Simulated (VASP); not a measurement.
A 63-atom supercell of PbTe (rock salt) holds Te vacancy in charge state +2. It is relaxed twice, with the total moment held at 0 and at 2 μB. The numbers are results of PBE GGA, VASP's PBE PAW potentials (set 64) (plane waves; VASP), not measurements. Run with PREC = Normal, LREAL = Auto, ISYM = 0, NELECT = 312.0, EDIFF = 1E-5, 400 eV cut-off, 1×1×1 Γ-centred mesh, Gaussian smearing of 0.050 eV, potentials Te Pb.

The cell is charged, with a uniform compensating background. Spin-orbit coupling is left out; in PbTe it is strong and narrows the gap, so it can change the splitting of the spin states markedly. The state with 0 μB was run without spin polarisation. The supercell is sampled at Γ alone, which is coarse: total energies, pressure and levels can be off, energies of defects by several tenths of an eV.

Task: Which spin state lies lower, and by how much?

Result: The state with 0 μB lies lower, by 0.58 eV.

The cell is a supercell with a defect, built from PbTe (rock salt).
